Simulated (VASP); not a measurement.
# Sc6CoTe2 in VASP: notebook

Sc6CoTe2 is run at these levels: r2SCAN; tasks: single point.

Program: VASP 6.6.1. These are calculated values, not measurements. Logs are shortened: lines on timing, memory, paths and dates and some standing lists are left out, and cuts for length are marked.

### Step 1. The cell of the first run

The typed cell holds 9 atoms: a = 7.716 Å, b = 7.716 Å, c = 3.837 Å, α = 90.00°, β = 90.00°, γ = 60.00°.

### Step 2. Single point, r2SCAN

POSCAR

```
Sc6CoTe2
1.0
    3.8579910000      6.6822320000      0.0000000000
   -3.8579910000      6.6822320000      0.0000000000
    0.0000000000      0.0000000000      3.8368960000
Sc Co Te
6 1 2
Direct
    0.2420000000      0.7580000000      0.0000000000
    0.7580000000      0.0000000000      0.0000000000
    0.0000000000      0.2420000000      0.0000000000
    0.6068000000      0.3932000000      0.5000000000
    0.3932000000      0.0000000000      0.5000000000
    0.0000000000      0.6068000000      0.5000000000
    0.0000000000      0.0000000000      0.5000000000
    0.3333000000      0.3334000000      0.0000000000
    0.6667000000      0.6666000000      0.0000000000
```

INCAR.step1

```
SYSTEM = Sc6CoTe2
PREC = Accurate ; ENCUT = 520
ISMEAR = -1 ; SIGMA = 0.0273
LREAL = .FALSE. ; LASPH = .TRUE.
NELM = 60 ; NBANDS = 54
GGA = PE ; ALGO = Normal
EDIFF = 1E-4 ; LWAVE = .TRUE.
LCHARG = .FALSE.
```

INCAR.step2

```
SYSTEM = Sc6CoTe2
PREC = Accurate ; ENCUT = 520
EDIFF = 1E-7 ; ISMEAR = -1
SIGMA = 0.0273 ; LREAL = .FALSE.
LASPH = .TRUE. ; NELM = 60
ALGO = Normal ; ISIF = 2
LWAVE = .FALSE. ; LCHARG = .FALSE.
METAGGA = R2SCAN ; LMIXTAU = .TRUE.
NBANDS = 54 ; ISTART = 1
```

KPOINTS

```
regular mesh
0
G
  3 3 5
  0 0 0
```

Potentials or basis: VASP PAW PBE potentials, release 64 (Sc_sv, Co, Te).

Command:

```bash
$ cat potpaw_PBE.64/Sc_sv/POTCAR potpaw_PBE.64/Co/POTCAR potpaw_PBE.64/Te/POTCAR > POTCAR
$ cp INCAR.step1 INCAR
$ mpirun -np 1 vasp_std > vasp.out
$ cp INCAR.step2 INCAR
$ mpirun -np 1 vasp_std > vasp.out
```

OUTCAR:

```text
SYSTEM = Sc6CoTe2
   PREC = Accurate
   ENCUT = 520
   EDIFF = 1E-7
   ISMEAR = -1
   LREAL = .FALSE.
   LASPH = .TRUE.
   NELM = 60
   ISIF = 2
   METAGGA = R2SCAN
   ISTART = 1

 ion  position               nearest neighbor table
   1  0.242  0.758  0.000-   7 2.68   7 2.68   8 2.99   9 2.99   2 3.23   3 3.23   5 3.27   5 3.27
                             6 3.27   6 3.27   4 3.41   4 3.41
   2  0.758  0.000  0.000-   7 2.68   7 2.68   9 2.99   8 2.99   3 3.23   1 3.23   4 3.27   4 3.27
                             6 3.27   6 3.27   5 3.41   5 3.41
   3  0.000  0.242  0.000-   7 2.68   7 2.68   9 2.99   8 2.99   2 3.23   1 3.23   4 3.27   4 3.27
                             5 3.27   5 3.27   6 3.41   6 3.41
   4  0.607  0.393  0.500-   7 3.03   9 3.05   9 3.05   8 3.05   8 3.05   2 3.27   3 3.27   3 3.27
                             2 3.27   1 3.41   1 3.41
   5  0.393  0.000  0.500-   7 3.03   8 3.05   8 3.05   9 3.05   9 3.05   1 3.27   1 3.27   3 3.27
                             3 3.27   2 3.41   2 3.41
   6  0.000  0.607  0.500-   7 3.03   8 3.05   8 3.05   9 3.05   9 3.05   1 3.27   1 3.27   2 3.27
                             2 3.27   3 3.41   3 3.41
   7  0.000  0.000  0.500-   2 2.68   3 2.68   2 2.68   3 2.68   1 2.68   1 2.68   6 3.03   5 3.03
                             4 3.03
   8  0.333  0.333  0.000-   1 2.99   3 2.99   2 2.99   6 3.05   6 3.05   4 3.05   4 3.05   5 3.05
                             5 3.05
   9  0.667  0.667  0.000-   3 2.99   1 2.99   2 2.99   4 3.05   4 3.05   6 3.05   6 3.05   5 3.05
                             5 3.05

  LATTYP: Found a hexagonal cell.
 ALAT       =     7.7159781660
 C/A-ratio  =     0.4972663112

  Lattice vectors:

 A1 = (   3.8579910000,  -6.6822320000,   0.0000000000)
 A2 = (   3.8579910000,   6.6822320000,   0.0000000000)
 A3 = (   0.0000000000,   0.0000000000,   3.8368960000)

Analysis of symmetry for initial positions (statically):
=====================================================================
 Subroutine PRICEL returns:
 Original cell was already a primitive cell.

 Routine SETGRP: Setting up the symmetry group for a
 hexagonal supercell.

 Subroutine GETGRP returns: Found  4 space group operations
 (whereof  4 operations were pure point group operations)
 out of a pool of 24 trial point group operations.

The static configuration has the point symmetry C_2v.

Analysis of symmetry for dynamics (positions and initial velocities):
=====================================================================
 Subroutine PRICEL returns:
 Original cell was already a primitive cell.

 Routine SETGRP: Setting up the symmetry group for a
 hexagonal supercell.

 Subroutine GETGRP returns: Found  4 space group operations
 (whereof  4 operations were pure point group operations)
 out of a pool of 24 trial point group operations.

The dynamic configuration has the point symmetry C_2v.

 Subroutine INISYM returns: Found  4 space group operations
 (whereof  4 operations are pure point group operations),
 and found     1 'primitive' translations

----------------------------------------------------------------------------------------

                                     Primitive cell

  volume of cell :     197.8303

  direct lattice vectors                    reciprocal lattice vectors
     3.857991000  6.682232000  0.000000000     0.129601132  0.074825298  0.000000000
    -3.857991000  6.682232000  0.000000000    -0.129601132  0.074825298  0.000000000
     0.000000000  0.000000000  3.836896000     0.000000000  0.000000000  0.260627340

  length of vectors
     7.715978166  7.715978166  3.836896000     0.149650521  0.149650521  0.260627340

  position of ions in fractional coordinates (direct lattice)
     0.242000000  0.758000000  0.000000000
     0.758000000  0.000000000  0.000000000
     0.000000000  0.242000000  0.000000000
     0.606800000  0.393200000  0.500000000
     0.393200000  0.000000000  0.500000000
     0.000000000  0.606800000  0.500000000
     0.000000000  0.000000000  0.500000000
     0.333300000  0.333400000  0.000000000
     0.666700000  0.666600000  0.000000000

  ion indices of the primitive-cell ions
   primitive index   ion index
                 1           1
                 2           2
                 3           3
                 4           4
                 5           5
                 6           6
                 7           7
                 8           8
                 9           9

----------------------------------------------------------------------------------------

 KPOINTS: regular mesh

Automatic generation of k-mesh.
 Grid dimensions read from file:
 generate k-points for:    3    3    5

 Generating k-lattice:

  Cartesian coordinates                     Fractional coordinates (reciprocal lattice)
     0.043200377  0.024941766  0.000000000     0.333333333  0.000000000  0.000000000
    -0.043200377  0.024941766  0.000000000     0.000000000  0.333333333  0.000000000
     0.000000000  0.000000000  0.052125468     0.000000000  0.000000000  0.200000000

  Length of vectors
     0.049883507  0.049883507  0.052125468

  Shift w.r.t. Gamma in fractional coordinates (k-lattice)
     0.000000000  0.000000000  0.000000000

 Subroutine IBZKPT returns following result:
 ===========================================

 Found     12 irreducible k-points:

 Following reciprocal coordinates:
            Coordinates               Weight
  0.000000  0.000000  0.000000      1.000000
  0.333333 -0.000000  0.000000      4.000000
 -0.000000  0.333333  0.000000      2.000000
 -0.333333  0.333333  0.000000      2.000000
  0.000000  0.000000  0.200000      2.000000
  0.333333 -0.000000  0.200000      8.000000
 -0.000000  0.333333  0.200000      4.000000
 -0.333333  0.333333  0.200000      4.000000
  0.000000  0.000000  0.400000      2.000000
  0.333333 -0.000000  0.400000      8.000000
 -0.000000  0.333333  0.400000      4.000000
 -0.333333  0.333333  0.400000      4.000000
   k-points           NKPTS =     12   k-points in BZ     NKDIM =     12   number of bands    NBANDS=     54
   number of dos      NEDOS =    301   number of ions     NIONS =      9
   total plane-waves  NPLWV = 108000
   dimension x,y,z NGX =    60 NGY =   60 NGZ =   30
   dimension x,y,z NGXF=   120 NGYF=  120 NGZF=   60
   ions per type =               6   1   2
   NGX,Y,Z   is equivalent  to a cutoff of  12.93, 12.93, 13.00 a.u.
   NGXF,Y,Z  is equivalent  to a cutoff of  25.85, 25.85, 26.00 a.u.
 SYSTEM =  Sc6CoTe2
   PREC   = accura    normal or accurate (medium, high low for compatibility)
   ISTART =      1    job   : 0-new  1-cont  2-samecut
   ICHARG =      0    charge: 1-file 2-atom 10-const
   ISPIN  =      1    spin polarized calculation?
   LNONCOLLINEAR =      F non collinear calculations
   LSORBIT =      F    spin-orbit coupling
   LASPH  =      T    aspherical Exc in radial PAW
   ENCUT  =  520.0 eV  38.22 Ry    6.18 a.u.  14.35 14.35  7.13*2*pi/ulx,y,z
   NELM   =     60;   NELMIN=  2; NELMDL=  0     # of ELM steps
   EDIFF  = 0.1E-06   stopping-criterion for ELM
   LREAL  =      F    real-space projection
   EDIFFG = 0.1E-05   stopping-criterion for IOM
   NSW    =      0    number of steps for IOM
   IBRION =     -1    ionic relax: 0-MD 1-quasi-New 2-CG
   NFREE  =      0    steps in history (QN), initial steepest desc. (CG)
   ISIF   =      2    stress and relaxation
   ISYM   =      2    0-nonsym 1-usesym 2-fastsym
   POTIM  = 0.5000    time-step for ionic-motion
   TEBEG  =    0.0;   TEEND  =   0.0 temperature during run
   PSTRESS=    0.0 pullay stress
   NELECT =      87.0000    total number of electrons
   NUPDOWN=      -1.0000    fix difference up-down
   EMIN   =  10.00;   EMAX   =-10.00  energy-range for DOS
   EFERMI =   0.00;   METHOD = LEGACY
   ISMEAR =    -1;   SIGMA  =   0.03  broadening in eV -4-tet -1-fermi 0-gaus
   EFERMI_NEDOS =   21; number of points for ismear=-14 and -15
   IALGO  =     38    algorithm
   IMIX   =      4    mixing-type and parameters
     AMIX     =   0.40;   BMIX     =  1.00
     AMIX_MAG =   1.60;   BMIX_MAG =  1.00
  volume/ion in A,a.u.               =      21.98       148.34
  Fermi-wavevector in a.u.,A,eV,Ry     =   1.244945  2.352606 21.087522  1.549889
  Thomas-Fermi vector in A             =   2.379190
   LORBIT       =      0    0 simple, 1 ext, 2 COOP (PROOUT), +10 PAW based schemes
   METAGGA = R2SCAN    functional components
   LHFCALC =     F    Hartree Fock is set to
   AEXX    =    0.0000 exact exchange contribution
   IVDW    =     0    specifies the selected vdW correction
   LEPSILON=     F    determine dielectric tensor
   LRPA    =     F    only Hartree local field effects (RPA)
 non-spin polarized calculation
  energy-cutoff  :      520.00
  volume of cell :      197.83
 maximum number of plane-waves:      5342
 NGX is ok and might be reduce to    60
   NGX = 29   NGY = 29   NGZ = 15

 number of electron      86.9999989 magnetization

 Free energy of the ion-electron system (eV)
  ---------------------------------------------------
  ext. energy  EPLUGINS =         0.00000000
  ---------------------------------------------------
  free energy    TOTEN  =      -138.40569476 eV

  energy without entropy =     -138.36281261  energy(sigma->0) =     -138.38425368

 E-fermi :   6.2759     XC(G=0): -11.1520

 val. band max:        6.2729548226   @ k =  -0.0000   0.3333   0.4000
 cond. band min:       6.3264816242   @ k =  -0.3333   0.3333   0.2000
 fundamental gap:      0.0535268016
 Fermi energy:         6.2758804197

 k-point     1 :       0.0000    0.0000    0.0000
  band No.  band energies     occupation
      1     -45.7262      2.00000
      2     -45.7233      2.00000
      3     -45.7229      2.00000
      4     -45.2697      2.00000
      5     -45.2537      2.00000
      6     -45.2535      2.00000
[... 46 lines left out ...]
     53       7.8767      0.00000
     54       7.9262      0.00000

 k-point     2 :       0.3333   -0.0000    0.0000
  band No.  band energies     occupation
      1     -45.7254      2.00000
      2     -45.7237      2.00000
      3     -45.7233      2.00000
      4     -45.2703      2.00000
      5     -45.2535      2.00000
      6     -45.2532      2.00000
[... 46 lines left out ...]
     53       7.9166      0.00000
     54       8.0543      0.00000

 k-point     3 :      -0.0000    0.3333    0.0000
  band No.  band energies     occupation
      1     -45.7254      2.00000
      2     -45.7239      2.00000
      3     -45.7232      2.00000
      4     -45.2703      2.00000
      5     -45.2536      2.00000
      6     -45.2531      2.00000
[... 46 lines left out ...]
     53       7.9165      0.00000
     54       8.0539      0.00000
[... 400 lines left out ...]
 k-point    11 :      -0.0000    0.3333    0.4000
  band No.  band energies     occupation
      1     -45.7220      2.00000
      2     -45.7212      2.00000
      3     -45.7204      2.00000
      4     -45.2685      2.00000
      5     -45.2516      2.00000
      6     -45.2514      2.00000
[... 46 lines left out ...]
     53       8.3516      0.00000
     54       8.5254      0.00000

 k-point    12 :      -0.3333    0.3333    0.4000
  band No.  band energies     occupation
      1     -45.7218      2.00000
      2     -45.7212      2.00000
      3     -45.7206      2.00000
      4     -45.2685      2.00000
      5     -45.2516      2.00000
      6     -45.2514      2.00000
[... 46 lines left out ...]
     53       8.4166      0.00000
     54       8.5146      0.00000

------------------------ aborting loop because EDIFF is reached ----------------------------------------

  FORCE on cell =-STRESS in cart. coord.  units (eV):
  Direction    XX          YY          ZZ          XY          YZ          ZX
  --------------------------------------------------------------------------------------
  -------------------------------------------------------------------------------------
  Total       -0.9866203     -0.9906315     -3.6571293     -0.0034749      0.0000000      0.0000000
  in kB       -7.9903877     -8.0228730    -29.6181626     -0.0281423      0.0000000      0.0000000
  external PRESSURE =     -15.2104744 kB  Pullay stress =       0.0000000 kB

 VOLUME and BASIS-vectors are now :
 -----------------------------------------------------------------------------
  energy-cutoff  :      520.00
  volume of cell :      197.83
      direct lattice vectors                 reciprocal lattice vectors
     3.857991000  6.682232000  0.000000000     0.129601132  0.074825298  0.000000000
    -3.857991000  6.682232000  0.000000000    -0.129601132  0.074825298  0.000000000
     0.000000000  0.000000000  3.836896000     0.000000000  0.000000000  0.260627340

 POSITION                                       TOTAL-FORCE (eV/Angst)
 -----------------------------------------------------------------------------------
     -1.99072      6.68223      0.00000        -0.719900      0.001030      0.000000
      2.92436      5.06513      0.00000         0.359197      0.622147      0.000000
     -0.93363      1.61710      0.00000         0.360842     -0.622936      0.000000
      0.82407      6.68223      1.91845         0.309577     -0.000386      0.000000
      1.51696      2.62745      1.91845        -0.154774     -0.268076      0.000000
     -2.34103      4.05478      1.91845        -0.155122      0.267909      0.000000
      0.00000      0.00000      1.91845         0.000128      0.000221      0.000000
     -0.00039      4.45504      0.00000         0.002755     -0.001530      0.000000
      0.00039      8.90942      0.00000        -0.002702      0.001621      0.000000
 -----------------------------------------------------------------------------------
    total drift:                               -0.000034     -0.000043      0.000000

  FREE ENERGIE OF THE ION-ELECTRON SYSTEM (eV)
  ---------------------------------------------------
  free  energy   TOTEN  =      -138.4056947625 eV

  energy  without entropy=     -138.3628126057  energy(sigma->0) =     -138.38425368
```

Run time: 5.7 min. Hardware: 1 thread of Intel Xeon 6975P-C (Granite Rapids), shared host; peak memory 0.43 GiB.

Results:

- Free energy: -138.4057 eV
- Pressure: -1.5 GPa
- Largest force: 0.720 eV/Å
- Band gap on the k mesh: zero (an odd number of electrons rules out a gap without spin polarisation)

Forces on the atoms (eV/Å):
```
Sc  -0.720  0.001  0.000
Sc   0.359  0.622  0.000
Sc   0.361 -0.623  0.000
Sc   0.310  0.000  0.000
Sc  -0.155 -0.268  0.000
Sc  -0.155  0.268  0.000
Co   0.000  0.000  0.000
Te   0.003 -0.002  0.000
Te  -0.003  0.002  0.000
```

Levels at points of the mesh, in eV from the Fermi level:
```tsv
k point	band 39	band 40	band 41	band 42	band 43	band 44	band 45	band 46	band 47	band 48
(0.00, 0.00, 0.00)	-1.53	-1.53	-1.04	0.16	0.16	0.88	0.95	0.95	1.05	1.06
```

Caveat: the PAW data sets were made with another functional, which shifts forces and pressure a little; spin-orbit coupling is left out, which moves the levels of the heavy elements; the run has no spin polarisation. Spin polarisation is off, so any magnetic state and its effect on volume and gap are missing.

### Step 3. Single point, r2SCAN

POSCAR is that of step 2.

INCAR.step1

```
ALGO = Normal ; EDIFF = 1E-4
ENCUT = 520 ; GGA = PE
ISMEAR = -1 ; LASPH = True
LCHARG = False ; LREAL = False
LWAVE = True ; NBANDS = 54
NELM = 80 ; PREC = Accurate
SIGMA = 0.0273
```

INCAR.step2

```
ALGO = Normal ; EDIFF = 1E-7
ENCUT = 520 ; ISIF = 2
ISMEAR = -1 ; ISTART = 1
LASPH = True ; LCHARG = False
LMIXTAU = True ; LREAL = False
LWAVE = False ; METAGGA = R2SCAN
NBANDS = 54 ; NELM = 80
PREC = Accurate ; SIGMA = 0.0273
```

KPOINTS

```
k-points
0
Gamma
  3 3 5
```

Potentials or basis: VASP PAW PBE potentials, release 64 (Sc_sv, Co, Te).

Command:

```bash
$ cat potpaw_PBE.64/Sc_sv/POTCAR potpaw_PBE.64/Co/POTCAR potpaw_PBE.64/Te/POTCAR > POTCAR
$ cp INCAR.step1 INCAR
$ mpirun -np 1 vasp_std > vasp.out
$ cp INCAR.step2 INCAR
$ mpirun -np 1 vasp_std > vasp.out
```

It took 6.1 min on 1 thread of Intel Xeon 6975P-C (Granite Rapids), shared host; peak memory 0.43 GiB.

Results (log left out):

- Free energy: -138.4057 eV
- Pressure: -1.5 GPa
- Largest force: 0.720 eV/Å
- Band gap on the k mesh: zero (an odd number of electrons rules out a gap without spin polarisation)

Forces on the atoms (eV/Å):
```
Sc  -0.720  0.001  0.000
Sc   0.359  0.622  0.000
Sc   0.361 -0.623  0.000
Sc   0.310  0.000  0.000
Sc  -0.155 -0.268  0.000
Sc  -0.155  0.268  0.000
Co   0.000  0.000  0.000
Te   0.003 -0.002  0.000
Te  -0.003  0.002  0.000
```

Stress tensor (GPa, compression positive):
```
-0.80  0.00  0.00
 0.00 -0.80  0.00
 0.00  0.00 -2.96
```

Levels at points of the mesh, in eV from the Fermi level:
| k point | band 41 | band 42 | band 43 | band 44 | band 45 | band 46 |
| --- | --- | --- | --- | --- | --- | --- |
| (0.00, 0.00, 0.00) | -1.04 | 0.16 | 0.16 | 0.88 | 0.95 | 0.95 |

Caveat: the PAW data sets were made with another functional, which shifts forces and pressure a little; spin-orbit coupling is left out, which moves the levels of the heavy elements; the run has no spin polarisation.

### Step 4. Single point, r2SCAN

POSCAR is that of step 3.

INCAR.step1

```
SYSTEM = Sc6CoTe2
ALGO     = Normal         ! electronic algorithm
EDIFF    = 1E-4           ! SCF threshold, eV
ENCUT    = 520            ! plane-wave cutoff, eV
GGA      = PE             ! functional
ISMEAR   = 1              ! smearing method
LASPH    = .TRUE.         ! aspherical terms in the spheres
LCHARG   = .FALSE.        ! write CHGCAR
LREAL    = .FALSE.        ! projectors in reciprocal space
LWAVE    = .TRUE.         ! write WAVECAR
NBANDS   = 54             ! bands
NELM     = 80             ! most SCF steps
PREC     = Accurate       ! precision mode
SIGMA    = 0.025          ! smearing width, eV
```

INCAR.step2

```
SYSTEM = Sc6CoTe2
ALGO     = Normal         ! electronic algorithm
EDIFF    = 1E-6           ! SCF threshold, eV
ENCUT    = 520            ! plane-wave cutoff, eV
ISIF     = 2              ! what is computed and relaxed
ISMEAR   = 1              ! smearing method
ISTART   = 1            
LASPH    = .TRUE.         ! aspherical terms in the spheres
LCHARG   = .FALSE.        ! write CHGCAR
LMIXTAU  = .TRUE.       
LREAL    = .FALSE.        ! projectors in reciprocal space
LWAVE    = .FALSE.        ! write WAVECAR
METAGGA  = R2SCAN         ! meta-GGA
NBANDS   = 54             ! bands
NELM     = 80             ! most SCF steps
PREC     = Accurate       ! precision mode
SIGMA    = 0.025          ! smearing width, eV
```

KPOINTS

```
k-points
0
G
  3 3 5
  0 0 0
```

Command:

```bash
$ cat potpaw_PBE.64/Sc_sv/POTCAR potpaw_PBE.64/Co/POTCAR potpaw_PBE.64/Te/POTCAR > POTCAR
$ cp INCAR.step1 INCAR
$ mpirun -np 1 vasp_std > vasp.out
$ cp INCAR.step2 INCAR
$ mpirun -np 1 vasp_std > vasp.out
```

Wall time 5.8 min (1 thread of Intel Xeon 6975P-C (Granite Rapids), shared host); peak memory 0.42 GiB.

It converged, with:

```
Free energy            : -138.3789 eV
Pressure               : -1.5 GPa
Largest force          : 0.714 eV/Å
Band gap on the k mesh : zero (an odd number of electrons rules out a gap without spin polarisation)
```

Forces on the atoms (eV/Å):
```
Sc  -0.714  0.001  0.000
Sc   0.357  0.618  0.000
Sc   0.358 -0.618  0.000
Sc   0.294  0.000  0.000
Sc  -0.147 -0.255  0.000
Sc  -0.147  0.255  0.000
Co   0.000  0.000  0.000
Te   0.002 -0.002  0.000
Te  -0.003  0.001  0.000
```

Stress tensor (GPa, compression positive):
```
-0.76  0.00  0.00
 0.00 -0.76  0.00
 0.00  0.00 -3.07
```

Levels at points of the mesh, in eV from the Fermi level:
```
           k point  band 39  band 40  band 41  band 42  band 43  band 44  band 45  band 46  band 47  band 48
(0.00, 0.00, 0.00)    -1.53    -1.53    -1.02     0.17     0.17     0.89     0.96     0.96     1.06     1.07
```

Caveat: the PAW data sets were made with another functional, which shifts forces and pressure a little; spin-orbit coupling is left out, which moves the levels of the heavy elements; the run has no spin polarisation. Spin polarisation is off, so any magnetic state and its effect on volume and gap are missing.

The gap in the log of VASP goes by the Fermi energy; the results here count the filled bands.